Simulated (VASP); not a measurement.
The system is Cd2CuO3.

```
CELL_PARAMETERS angstrom
3.57161 0.00000 0.00000
0.00000 3.57161 0.00000
0.00000 0.00000 5.94115
ATOMIC_POSITIONS crystal
Cd 0.50000 0.00000 0.26714
Cd 0.00000 0.50000 0.73286
Cu 0.50000 0.50000 0.00000
O 0.00000 0.00000 0.00000
O 0.50000 0.00000 0.67563
O 0.00000 0.50000 0.32437
```

The cell was built by a generator and needn't be a form met in nature.

| Quantity | Value |
| --- | --- |
| Program | VASP 6.6.1 |
| Task | relaxation of cell and atoms |
| Functional | PBE |
| Potentials or basis | VASP PAW PBE potentials, release 64 (Cd, Cu, O) |
| Cutoff | 520 eV |
| k mesh | 4 × 4 × 3 |
| Occupations | gaussian, width 0.15 eV |
| Spin | no spin polarisation |

At the start: pressure 2.7 GPa; volume 12.63 Å³/atom.

How do energy, volume and symmetry change on relaxing?

Over 16 steps the energy falls by 478.2 meV/atom and the volume is 12.29 Å³/atom (-2.7 %); space group P-4m2 (No. 115, to 0.05 Å).

Step by step:
| step | energy change (eV) | largest force (eV/Å) | pressure (GPa) | volume (Å³) |
| --- | --- | --- | --- | --- |
| 1 | 0.0000 | 3.3159 | 2.67 | 75.79 |
| 2 | -1.0696 | 1.4397 | -5.80 | 78.04 |
| 3 | -1.5082 | 0.3241 | -8.74 | 79.95 |
| 4 | -1.2214 | 2.7179 | -5.64 | 83.51 |
| 5 | -1.5605 | 0.8627 | -8.94 | 81.16 |
| 6 | -2.2606 | 1.6712 | 0.74 | 74.67 |
| 7 | -2.3046 | 2.0338 | 6.00 | 72.40 |
| 8 | -2.5674 | 0.9574 | 4.52 | 73.53 |
| 9 | -2.5964 | 1.1161 | 5.20 | 73.32 |
| 10 | -2.6993 | 0.5745 | -4.66 | 77.30 |
| 11 | -2.7029 | 0.6695 | -2.85 | 76.59 |
| 12 | -2.7912 | 0.4730 | -1.58 | 75.62 |
| 13 | -2.8493 | 0.2484 | -0.87 | 74.64 |
| 14 | -2.8458 | 0.3209 | 1.83 | 72.68 |
| 15 | -2.8689 | 0.0852 | 0.31 | 73.81 |
| 16 | -2.8693 | 0.0707 | -0.30 | 73.72 |

Final structure:
```
CELL_PARAMETERS angstrom
3.14572 0.00000 0.00000
0.00000 3.14572 0.00000
0.00000 0.00000 7.45000
ATOMIC_POSITIONS crystal
Cd 0.50000 0.00000 0.32115
Cd 0.00000 0.50000 0.67885
Cu 0.50000 0.50000 0.00000
O 0.00000 0.00000 0.00000
O 0.50000 0.00000 0.64846
O 0.00000 0.50000 0.35154
```

Caveat: the k mesh is coarse (spacing up to 0.44 Å⁻¹), so the values aren't converged; an odd number of electrons without spin polarisation forces a metal; a magnetic or distorted state may lie lower; the run has no spin polarisation.

Cost: the PBE cell relaxation behind this (6 atoms in its input) took 3.5 min of wall time on one MPI rank of Intel Xeon Platinum 8259CL (Skylake/Cascade Lake). The command was `mpirun -np 1 vasp_std > vasp.out`. The host was shared, so the time is rough.
